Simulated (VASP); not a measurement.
A run of VASP 6.6.1 is set up as follows.

The input INCAR:

```
SYSTEM = Ti4Be3Al6Ni3
  PREC = Accurate
  ENCUT = 520
  EDIFF = 1E-6
  ISMEAR = -1
  SIGMA = 0.05
  LREAL = Auto
  LASPH = .TRUE.
  NELM = 80
  ALGO = Normal
  ISIF = 2
  LWAVE = .FALSE.
  LCHARG = .TRUE.
  GGA = PE
  LELF = .TRUE.
  LVHAR = .TRUE.
  ISYM = 0
  NBANDS = 65
```

Contents of KPOINTS:

```
Automatic mesh
0
Gamma
  1 1 1
  0.25 0.25 0.25
```

Contents of POSCAR:

```
Ti4Be3Al6Ni3
1.0
    5.9660070000     -0.0851050000      0.0886860000
   -0.0851050000      6.3201460000     -0.0851570000
    0.0886860000     -0.0851570000      6.0902670000
Al Ti Be Ni
6 4 3 3
Direct
    0.0334075023      0.7903401379      0.4442020715
    0.8311046711      0.1184111322      0.6567337997
    0.1330891928      0.8676693179      0.8996114568
    0.7387848579      0.5424207482      0.6483558192
    0.8239830560      0.5394279890      1.1064806039
    0.4794823968      0.1874149708      0.9152697773
    0.4971856660      0.8631327138      0.5046652937
    0.8094251937      0.0601624596      0.1840059839
    0.2669398835      0.5120389900      0.6825188245
    0.3635364622      0.5829144871      0.1555584762
    0.1127675024      0.2693498176     -0.0282760799
    0.5167963514      0.2718915781      0.4154622236
    0.5851635770      0.8195663662      0.9258868283
    0.2938218555      0.0197224064      0.2234200267
    0.2388524472      0.1337694064      0.6144608329
    0.0318631460      0.3570569991      0.3541887553
```

Potentials or basis: VASP PAW PBE potentials, release 64 (Al, Ti_sv, Be, Ni).

The run is started by

```console
$ cat potpaw_PBE.64/Al/POTCAR potpaw_PBE.64/Ti_sv/POTCAR potpaw_PBE.64/Be/POTCAR potpaw_PBE.64/Ni/POTCAR > POTCAR
$ mpirun -np 1 vasp_std > vasp.out
```

(1) Estimate the largest force.

(2) Estimate the pressure.

## Answers

(1) 1.135 eV/Å.

(2) -2.1 GPa.

Caveat: the k points lie up to 1.05 Å⁻¹ apart; the atoms stand as in a frame of molecular dynamics.

Timing: the PBE single point behind this (16 atoms in its input) took 79 s of wall time on one MPI rank of Intel Xeon 8259CL. The host was shared, so the time is rough.
